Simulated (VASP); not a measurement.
Level of theory: PBE GGA, VASP's PBE PAW potentials (set 64) (plane waves; VASP).

VASP input:

File KPOINTS:
```
Automatic mesh
0
Gamma
8 8 8
0 0 0
```

### POSCAR
```
MgS
1
   -0.0065290835     2.6116333952     2.6116333952
    2.6051043118     0.0000000000     2.6051043118
    2.6116333952     2.6116333952    -0.0065290835
Mg S
1 1
Direct
  0.0000000000   0.0000000000   0.0000000000
  0.5000000000   0.5000000000   0.5000000000
```

INCAR:
```
ALGO=Normal
EDIFF=1E-7
EDIFFG=-0.01
ENCUT=480
GGA=PE
IBRION=2
ISIF=2
ISMEAR=0
LASPH=.True.
LCHARG=.False.
LREAL=.False.
LWAVE=.False.
NELM=100
NSW=30
PREC=Accurate
SIGMA=0.05
SYSTEM=MgS
```

POTCAR, in this order: Mg S (PBE.64 set). Program: vasp_std.

Q: What does the run give for the energy per atom (σ→0)?

A: 
energy per atom (σ→0): -4251 meV/atom

**OSZICAR**
```
...
DAV:   6    -0.854375277610E+01    0.36902E+00   -0.95877E-01  1584   0.484E+00    0.343E+00
DAV:   7    -0.850281341248E+01    0.40939E-01   -0.23725E-01  2008   0.259E+00    0.229E+00
DAV:   8    -0.850279640304E+01    0.17009E-04   -0.13625E-02  1808   0.987E-01    0.895E-01
DAV:   9    -0.850260753344E+01    0.18887E-03   -0.55834E-04  1808   0.191E-01    0.279E-01
DAV:  10    -0.850264648743E+01   -0.38954E-04   -0.15008E-04  2144   0.804E-02    0.139E-02
DAV:  11    -0.850264408995E+01    0.23975E-05   -0.21038E-05  1768   0.238E-02    0.106E-02
DAV:  12    -0.850264409588E+01   -0.59305E-08   -0.41779E-07  2144   0.556E-03
   1 F= -.85026441E+01 E0= -.85026441E+01  d E =-.850264E+01
```

The compound is MgS in the rock salt structure. This cell was strained or had an atom moved on purpose.
